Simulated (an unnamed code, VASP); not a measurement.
# H6C4O3 (liquid propylene carbonate at 300 K): VASP beside the unnamed code, part 2 of 2

Aim: how closely do two programs agree when they are given the same cell, functional and k mesh? Of the first pair: The structure shown is the start of the unnamed-code relaxation below; VASP solves that cell, so the two are compared at the walk's first step.

VASP 6.6.1 and the unnamed code.

So far. Step 3 (VASP: single point, r2SCAN with D3(BJ), start cell …): The run ends at a pressure of 0.51 GPa, with forces up to 5.3 eV/Å.

### Step 4. Differences

Known differences besides the potentials themselves: VASP keeps PBE cores, the unnamed code makes them for the functional; the cutoff is 500 eV in the unnamed code and 580 eV in VASP (PREC = Accurate, projectors in real space). Total energies have different zeros and are not compared.

Forces on 10 of the 117 atoms, those with the largest forces and the largest differences (eV/Å; atoms numbered as in POSCAR):

| atom | unnamed code x, y, z | VASP x, y, z |
| --- | --- | --- |
| C22 | -4.050, -1.178, -0.676 | -4.239, -1.297, -0.746 |
| C27 | -2.235, -2.654, -1.676 | -2.104, -2.678, -1.714 |
| C30 | -4.279, -2.757, -0.324 | -4.437, -2.956, -0.246 |
| C36 | -2.716, 2.214, 1.492 | -2.634, 2.057, 1.428 |
| O38 | 0.105, 0.330, -0.759 | -0.107, 0.902, -0.771 |
| O44 | 0.400, 1.359, 1.201 | 0.370, 0.968, 0.784 |
| O47 | 0.636, -2.417, 0.449 | 0.356, -1.960, 0.491 |
| O53 | -2.045, -2.856, -0.932 | -1.707, -2.526, -0.775 |
| O54 | 2.209, 3.145, -0.615 | 2.412, 3.056, -0.525 |
| O62 | 1.966, -2.878, 0.162 | 1.694, -2.512, -0.030 |

The forces differ by 115 meV/Å r.m.s., which is 10.0 % of the r.m.s. force of 1.157 eV/Å (both taken over all components).

### Step 5. The unnamed code: relaxation, r2SCAN with D3(BJ)

This run makes the geometry at which the two programs are then compared. The cell compared in this pair holds 1122.49 Å³, against 1270.36 Å³ for the pair before.

The structure compared here is the end of the unnamed-code relaxation.

This is the run of step 2 again, met here at its other cell.

### Step 6. VASP: single point, r2SCAN with D3(BJ), relaxed cell, pair 2

The same cell, functional, mesh and smearing now go to VASP, with its own data sets.

The input, INCAR:

```
SYSTEM = H6C4O3
PREC = Accurate
ENCUT = 660
EDIFF = 1E-06
NELM = 120
ISMEAR = 0
SIGMA = 0.025
LREAL = Auto
ALGO = Normal
METAGGA = R2SCAN
IVDW = 12
VDW_S6 = 1
VDW_S8 = 0.78981345
VDW_A1 = 0.49484001
VDW_A2 = 5.73083694
LASPH = .TRUE.
NBANDS = 272
LORBIT = 11
LWAVE = .FALSE.
LCHARG = .FALSE.
ISIF = 2
GGA_COMPAT = .FALSE.
EFERMI = MIDGAP
LMIXTAU = .TRUE.
NCORE = 4
```

The input, POSCAR:

```
H6C4O3
1.0
    9.9119660000     -0.3777020000     -0.3773440000
   -0.3777020000     10.2773920000      0.0108720000
   -0.3773440000      0.0108720000     11.0487130000
C O H
36 27 54
Direct
    0.1153200000      0.4112200000      0.2394400000
    0.9794600000      0.3903800000      0.1699400000
    0.8614800000      0.3670600000      0.2502100000
    0.8629800000      0.5728600000      0.1734300000
    0.3698400000      0.0419100000      0.1109900000
    0.3227600000      0.1772900000      0.1068300000
    0.4209400000      0.2816000000      0.1694400000
    0.3692100000      0.3449500000      0.9757300000
    0.1253600000      0.3558500000      0.6239700000
    0.2693500000      0.3191300000      0.6192700000
    0.2974300000      0.1903500000      0.6818100000
    0.2912000000      0.1622300000      0.4781600000
    0.9989800000      0.0225400000      0.9269800000
    0.8465700000      0.0095600000      0.9191600000
    0.7846500000      0.9603800000      0.0355600000
    0.7168100000      0.1631700000      0.9917100000
    0.9613400000      0.7533700000      0.4448200000
    0.0734100000      0.8554100000      0.4219700000
    0.1433200000      0.8350400000      0.3049800000
    0.0293900000      0.0187700000      0.2867000000
    0.1958800000      0.6819300000      0.9611400000
    0.2695400000      0.6913000000      0.8465700000
    0.2245200000      0.7941800000      0.7556600000
    0.4303000000      0.8628500000      0.8440200000
    0.5340600000      0.7598700000      0.2327000000
    0.5172500000      0.6276100000      0.2912500000
    0.5908400000      0.6163800000      0.4168300000
    0.3643400000      0.6174300000      0.4365900000
    0.6514700000      0.4204200000      0.7184000000
    0.6273300000      0.5499500000      0.7725600000
[... 81 atom lines left out ...]
    0.4749700000      0.9203300000      0.5583300000
    0.6263900000      0.8486000000      0.6066700000
    0.6131100000      0.9283100000      0.4644100000
    0.6165000000      0.0600200000      0.7122500000
    0.8457000000      0.0119400000      0.5792200000
    0.8391200000      0.1488600000      0.6777500000
```

The input, KPOINTS:

```
Automatic mesh
0
Gamma
1 1 1
0 0 0
```

PAW data sets: C, O and H (PBE family, release 64).

Run with:

```bash
mpirun -np 16 vasp_gam
```

Numbers of over 12 decimals in the logs are rounded to 6 here.

The log of the run:

```text
[banner, memory and clock lines left out]
running   16 mpi-ranks, on    1 nodes
[...]
[... a notice as in an earlier step ...]

 LDA part: xc-table for (None), standard interpolation
 POSCAR, INCAR and KPOINTS ok, starting setup
[...]
entering main loop
       N       E                     dE             d eps       ncg     rms          rms(c)
DAV:   1     0.294344014386E+04    0.29434E+04   -0.23055E+05   552   0.155E+03
DAV:   2    -0.613902143446E+03   -0.35573E+04   -0.33719E+04   680   0.337E+02
DAV:   3    -0.916195523378E+03   -0.30229E+03   -0.29942E+03   680   0.990E+01
DAV:   4    -0.922097836012E+03   -0.59023E+01   -0.58800E+01   680   0.150E+01
[...]
DAV:  26    -0.766148516628E+03    0.14440E-05   -0.57921E-06   584   0.744E-03    0.142E-03
DAV:  27    -0.766148519006E+03   -0.23776E-05   -0.13105E-06   408   0.401E-03    0.114E-03
DAV:  28    -0.766148519782E+03   -0.77643E-06   -0.14011E-06   408   0.370E-03
   1 F= -.76935189E+03 E0= -.76935189E+03  d E =0.000000E+00
```

Parts of OUTCAR (step 6):

```text
  FREE ENERGIE OF THE ION-ELECTRON SYSTEM (eV)
  ---------------------------------------------------
  free  energy   TOTEN  =      -769.3518893866 eV

  energy  without entropy=     -769.3518893866  energy(sigma->0) =     -769.35188939
```

The run ends at a pressure of 0.62 GPa, with forces up to 0.61 eV/Å.

### Step 7. Side by side

What differs besides the data sets and the points named for the pairs above, as far as they apply: the cutoff is 500 eV in the unnamed code and 660 eV in VASP (PREC = Accurate, projectors in real space). Total energies have different zeros and are not compared.

Compared:

| quantity | unnamed code | VASP | difference |
| --- | --- | --- | --- |
| pressure (GPa) | 0.01 | 0.62 | -0.62 |
| gap on the k mesh (eV) | 6.632 | 6.642 | -0.009 |

Forces on 7 of the 117 atoms, those with the largest forces and the largest differences (eV/Å; atoms numbered as in POSCAR):

| atom | unnamed code x, y, z | VASP x, y, z |
| --- | --- | --- |
| O38 | 0.005, 0.000, -0.002 | -0.160, 0.570, -0.089 |
| O41 | -0.004, 0.007, -0.006 | 0.006, 0.323, -0.501 |
| O44 | 0.002, -0.003, -0.004 | 0.049, -0.272, -0.533 |
| O50 | 0.003, 0.011, 0.000 | -0.212, 0.521, -0.236 |
| O53 | 0.007, 0.005, -0.001 | 0.508, 0.326, 0.100 |
| O56 | -0.003, 0.007, -0.001 | -0.527, 0.048, 0.266 |
| O62 | -0.001, 0.003, 0.007 | -0.158, 0.441, -0.395 |

The forces differ by 118 meV/Å r.m.s., where the r.m.s. force is 0.005 eV/Å in the unnamed code and 0.119 eV/Å in VASP: the atoms lie near their places of rest in the unnamed code, so a percentage would say little (all taken over all components). A gap on the mesh is an upper bound, since the band edges may lie between its points.

### Step 8. Results

```yaml
r_m_s_force_difference_single_point_r2scan_with_d3_bj_start_cell_pair_1: 10.0 % of the r.m.s. force
r_m_s_force_difference_single_point_r2scan_with_d3_bj_relaxed_cell_pair_2: 118 meV/Å
difference_in_pressure_single_point_r2scan_with_d3_bj_relaxed_cell_pair_2: -0.62 GPa
```

The r.m.s. force difference is 118 meV/Å (single point, r2SCAN with D3(BJ), relaxed cell, pair 2), beyond the 12 meV/Å picked in this series as the mark of a large difference. What causes the difference of the single point, r2SCAN with D3(BJ), start cell, pair 1 pair stays open here. What causes the difference of the single point, r2SCAN with D3(BJ), relaxed cell, pair 2 pair stays open here. How closely two codes agree says nothing of how well the functional describes the real material.

[Lines on the potential files, build, host, timing and source positions are cut from VASP's logs without a mark.]

[Logs are printed without paths, hosts, clocks, repeated set-up lines and the standing remarks that a program may print on its own settings, such as how far it seeks lower states.]

[Hosts, paths, dates, database ids (printed as entryN), source tags and the programs' standing remarks are cut or masked in the printed files.]

[VASP runs that did not converge can be left out without a line of their own.]
